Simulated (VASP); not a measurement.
Calculation: LDA (Ceperley-Alder, Perdew-Zunger) + U (Dudarev), VASP's LDA PAW potentials (set 64) (plane waves; VASP).

Input for VASP

INCAR:
```
LMAXMIX = 4   # l cut-off of mixed one-centre charges
ALGO = Normal   # blocked Davidson
LDAUJ = 0 0
ISIF = 2
LWAVE = .FALSE.
EDIFF = 1E-6   # SCF stop (eV)
PREC = Accurate
LDAUL = 2 -1
LASPH = .TRUE.
LDAU = .TRUE.
ISMEAR = 0
LDAUU = 4.0 0
LDAUTYPE = 2   # Dudarev
SYSTEM = ZnS
NELM = 100   # most electronic steps
LREAL = Auto
SIGMA = 0.01
LCHARG = .FALSE.
ENCUT = 300   # plane-wave cut-off (eV)
```

**KPOINTS**
```
Automatic mesh
0
Gamma
7 7 1
0.5 0.5 0.5
```

### POSCAR
```
ZnS
1
    3.8455550000     0.0000000000     0.0000000000
   -1.9227770000     3.3303480000     0.0000000000
    0.0000000000     0.0000000000    44.0316870000
Zn S
14 14
Direct
  0.6666670000   0.3333330000   0.0715000000
  0.3333330000   0.6666670000   0.5715000000
  0.0000000000   0.0000000000   0.6429000000
  0.0000000000   0.0000000000   0.1429000000
  0.3333330000   0.6666670000   0.7857000000
  0.6666670000   0.3333330000   0.2857000000
  0.0000000000   0.0000000000   0.3572000000
  0.0000000000   0.0000000000   0.8572000000
  0.6666670000   0.3333330000   0.9286000000
  0.3333330000   0.6666670000   0.4286000000
  0.3333330000   0.6666670000   0.2143000000
  0.6666670000   0.3333330000   0.7143000000
  0.3333330000   0.6666670000   0.0000000000
  0.6666670000   0.3333330000   0.5000000000
  0.3333330000   0.6666670000   0.4820000000
  0.6666670000   0.3333330000   0.9820000000
  0.3333330000   0.6666670000   0.0536000000
  0.6666670000   0.3333330000   0.5536000000
  0.6666670000   0.3333330000   0.3393000000
  0.3333330000   0.6666670000   0.8393000000
  0.0000000000   0.0000000000   0.4107000000
  0.0000000000   0.0000000000   0.9107000000
  0.6666670000   0.3333330000   0.7678000000
  0.3333330000   0.6666670000   0.2678000000
  0.0000000000   0.0000000000   0.1964000000
  0.0000000000   0.0000000000   0.6964000000
  0.6666670000   0.3333330000   0.1250000000
  0.3333330000   0.6666670000   0.6250000000
```

POTCAR, in this order: Zn S (LDA.64 set). Program: vasp_std.

Output of the run:

### OUTCAR
```
 ion  position               nearest neighbor table
   1  0.667  0.333  0.072-  27 2.36  17 2.36  17 2.36  17 2.36
   2  0.333  0.667  0.572-  28 2.36  18 2.36  18 2.36  18 2.36
   3  0.000  0.000  0.643-  26 2.36  28 2.36  28 2.36  28 2.36
   4  0.000  0.000  0.143-  25 2.36  27 2.36  27 2.36  27 2.36
   5  0.333  0.667  0.786-  23 2.36  23 2.36  23 2.36  20 2.36
   6  0.667  0.333  0.286-  24 2.36  24 2.36  24 2.36  19 2.36
   7  0.000  0.000  0.357-  21 2.36  19 2.36  19 2.36  19 2.36
   8  0.000  0.000  0.857-  22 2.36  20 2.36  20 2.36  20 2.36
   9  0.667  0.333  0.929-  16 2.35  22 2.36  22 2.36  22 2.36
  10  0.333  0.667  0.429-  15 2.35  21 2.36  21 2.36  21 2.36
  11  0.333  0.667  0.214-  24 2.36  25 2.36  25 2.36  25 2.36
  12  0.667  0.333  0.714-  23 2.36  26 2.36  26 2.36  26 2.36
  13  0.333  0.667  0.000-  16 2.36  16 2.36  16 2.36  17 2.36
  14  0.667  0.333  0.500-  15 2.36  15 2.36  15 2.36  18 2.36
  15  0.333  0.667  0.482-  10 2.35  14 2.36  14 2.36  14 2.36
  16  0.667  0.333  0.982-   9 2.35  13 2.36  13 2.36  13 2.36
  17  0.333  0.667  0.054-   1 2.36   1 2.36   1 2.36  13 2.36
  18  0.667  0.333  0.554-   2 2.36   2 2.36   2 2.36  14 2.36
  19  0.667  0.333  0.339-   7 2.36   7 2.36   7 2.36   6 2.36
  20  0.333  0.667  0.839-   8 2.36   8 2.36   8 2.36   5 2.36
  21  0.000  0.000  0.411-   7 2.36  10 2.36  10 2.36  10 2.36
  22  0.000  0.000  0.911-   8 2.36   9 2.36   9 2.36   9 2.36
  23  0.667  0.333  0.768-  12 2.36   5 2.36   5 2.36   5 2.36
  24  0.333  0.667  0.268-  11 2.36   6 2.36   6 2.36   6 2.36
...
```

**OSZICAR**
```
       N       E                     dE             d eps       ncg     rms          rms(c)
DAV:   1     0.186170289183E+04    0.18617E+04   -0.82017E+04  4864   0.138E+03
DAV:   2     0.208924296282E+03   -0.16528E+04   -0.15842E+04  4832   0.370E+02
DAV:   3    -0.963119689177E+02   -0.30524E+03   -0.29716E+03  5312   0.151E+02
DAV:   4    -0.114289895167E+03   -0.17978E+02   -0.17852E+02  5521   0.377E+01
DAV:   5    -0.114630710631E+03   -0.34082E+00   -0.34002E+00  5536   0.485E+00    0.274E+01
DAV:   6    -0.109899288884E+03    0.47314E+01   -0.10599E+01  6720   0.254E+01    0.195E+01
DAV:   7    -0.109942832762E+03   -0.43544E-01   -0.98081E+00  5544   0.731E+00    0.371E+00
DAV:   8    -0.109620418659E+03    0.32241E+00   -0.12692E+00  5744   0.384E+00    0.135E+00
DAV:   9    -0.109613245142E+03    0.71735E-02   -0.27180E-01  5416   0.200E+00    0.623E-01
DAV:  10    -0.109612559480E+03    0.68566E-03   -0.14306E-02  5768   0.112E+00    0.354E-01
DAV:  11    -0.109612514742E+03    0.44738E-04   -0.11835E-03  6024   0.341E-01    0.203E-01
DAV:  12    -0.109612623456E+03   -0.10871E-03   -0.61209E-04  5304   0.117E-01    0.549E-02
DAV:  13    -0.109612636978E+03   -0.13521E-04   -0.13627E-04  5512   0.138E-01    0.242E-02
DAV:  14    -0.109612638169E+03   -0.11916E-05   -0.29970E-05  5560   0.503E-02    0.136E-02
DAV:  15    -0.109612637696E+03    0.47360E-06   -0.50595E-06  4976   0.260E-02
   1 F= -.10961264E+03 E0= -.10961264E+03  d E =-.382459E-25
```

File OUTCAR:
```
------------------------ aborting loop because EDIFF is reached ----------------------------------------
  FORCE on cell =-STRESS in cart. coord.  units (eV):
  Direction    XX          YY          ZZ          XY          YZ          ZX
  --------------------------------------------------------------------------------------
  Total      -25.0416367    -25.0416319    -25.3720899     -0.0000038      0.0000000      0.0000000
  in kB      -71.1474476    -71.1474339    -72.0863199     -0.0000107      0.0000000      0.0000000
  external PRESSURE =     -71.4604005 kB  Pullay stress =       0.0000000 kB
  volume of cell :      563.92
      direct lattice vectors                 reciprocal lattice vectors
     3.845555000  0.000000000  0.000000000     0.260040488  0.150134421  0.000000000
    -1.922777000  3.330348000  0.000000000     0.000000000  0.300268921  0.000000000
     0.000000000  0.000000000 44.031687000     0.000000000  0.000000000  0.022710917
  FREE ENERGIE OF THE ION-ELECTRON SYSTEM (eV)
  ---------------------------------------------------
  free  energy   TOTEN  =      -109.6126376956 eV

  energy  without entropy=     -109.6126376956  energy(sigma->0) =     -109.61263770
```
(Selected blocks of OUTCAR.)

File OUTCAR:
```
 val. band max:        1.4891795172   @ k =  -0.0714   0.0714   0.5000

 cond. band min:       4.0052578099   @ k =  -0.0714   0.0714   0.5000


 Fermi energy:         1.5604835844

 k-point     1 :       0.0714    0.0714    0.5000
  band No.  band energies     occupation
      1     -11.1227      2.00000
      2     -11.1227      2.00000
      3     -11.0545      2.00000
      4     -11.0545      2.00000
      5     -10.9275      2.00000
      6     -10.9275      2.00000
      7     -10.7623      2.00000
      8     -10.7623      2.00000
      9     -10.5883      2.00000
     10     -10.5883      2.00000
     11     -10.4420      2.00000
     12     -10.4420      2.00000
     13     -10.3581      2.00000
     14     -10.3581      2.00000
     15      -6.1585      2.00000
     16      -6.1585      2.00000
     17      -6.1543      2.00000
     18      -6.1543      2.00000
     19      -6.1509      2.00000
     20      -6.1509      2.00000
     21      -6.1444      2.00000
     22      -6.1444      2.00000
     23      -6.1416      2.00000
     24      -6.1416      2.00000
     25      -6.1376      2.00000
     26      -6.1376      2.00000
     27      -6.1247      2.00000
     28      -6.1247      2.00000
     29      -6.1222      2.00000
     30      -6.1222      2.00000
     31      -6.1073      2.00000
     32      -6.1073      2.00000
     33      -6.1030      2.00000
     34      -6.1030      2.00000
     35      -6.0946      2.00000
     36      -6.0946      2.00000
     37      -6.0875      2.00000
     38      -6.0875      2.00000
     39      -6.0831      2.00000
     40      -6.0831      2.00000
     41      -6.0748      2.00000
     42      -6.0748      2.00000
     43      -6.0713      2.00000
     44      -6.0713      2.00000
     45      -6.0656      2.00000
     46      -6.0656      2.00000
     47      -6.0593      2.00000
     48      -6.0593      2.00000
     49      -6.0222      2.00000
     50      -6.0222      2.00000
     51      -5.9075      2.00000
...
```

At this cut-off the stress carries a Pulay error, which pulls relaxed volumes low. The half-shifted k-mesh leaves out Γ, where ZnS has both its band edges, so the band edges printed above are only those of the mesh and the gap between them is clearly too wide for this level.

The structure comes from a computed database's ZnS entry; how it stands against other phases isn't given here. The cell was not relaxed at this level. The run is one of a series of settings (LDAU = .TRUE., LDAUJ = 0 0, LDAUL = 2 -1, LDAUTYPE = 2, LDAUU = 4.0 0 against the base run), some of them coarse on purpose.
